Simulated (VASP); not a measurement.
TiO2 (rutile) is relaxed at rising pressure, each step from the one before. Symmetry mostly holds the structure type, and other phases were not tried. The mesh follows the cell, and a change of mesh leaves a small step in the series.

Input:

Space group P4₂/mnm (No. 136); a = 4.5518 Å, b = 4.5518 Å, c = 2.9219 Å, α = 90.00°, β = 90.00°, γ = 90.00°

```json
[
 {"atom": "Ti", "site": "2a", "symmetry": "m.mm", "x": "0.0000", "y": "0.0000", "z": "0.0000"},
 {"atom": "O", "site": "4f", "symmetry": "m.2m", "x": "0.3039", "y": "0.3039", "z": "0.0000"}
]
```

Level of theory: LDA (Ceperley-Alder, Perdew-Zunger), VASP's LDA PAW potentials (set 64) (plane waves; VASP). Settings: 620 eV cut-off, 5×5×8 Γ-centred mesh, Gaussian smearing of 0.050 eV, potentials Ti_sv O.

```json
[
 {"P (GPa)": "0", "V (Å³/atom)": "10.09", "H − H(0) (eV/atom)": "0.000", "space group": "P4_2/mnm", "gap on the mesh (eV)": "1.82", "k-mesh": "5×5×8"},
 {"P (GPa)": "5", "V (Å³/atom)": "9.89", "H − H(0) (eV/atom)": "0.312", "space group": "P4_2/mnm", "gap on the mesh (eV)": "1.83", "k-mesh": "5×5×8"},
 {"P (GPa)": "10", "V (Å³/atom)": "9.71", "H − H(0) (eV/atom)": "0.619", "space group": "P4_2/mnm", "gap on the mesh (eV)": "1.85", "k-mesh": "5×5×8"},
 {"P (GPa)": "20", "V (Å³/atom)": "…", "H − H(0) (eV/atom)": "…", "space group": "P4_2/mnm", "gap on the mesh (eV)": "1.89", "k-mesh": "5×5×8"},
 {"P (GPa)": "30", "V (Å³/atom)": "9.15", "H − H(0) (eV/atom)": "1.797", "space group": "P4_2/mnm", "gap on the mesh (eV)": "1.94", "k-mesh": "5×5×8"},
 {"P (GPa)": "45", "V (Å³/atom)": "…", "H − H(0) (eV/atom)": "…", "space group": "P4_2/mnm", "gap on the mesh (eV)": "2.01", "k-mesh": "5×5×8"}
]
```

Problem. Fill in the missing entries.

Solution. 
- 20, V (Å³/atom): 9.41
- 20, H − H(0) (eV/atom): 1.217
- 45, V (Å³/atom): 8.81
- 45, H − H(0) (eV/atom): 2.638

Pressures at which the relaxation failed are left out.

The compound is TiO2 in the rutile structure.
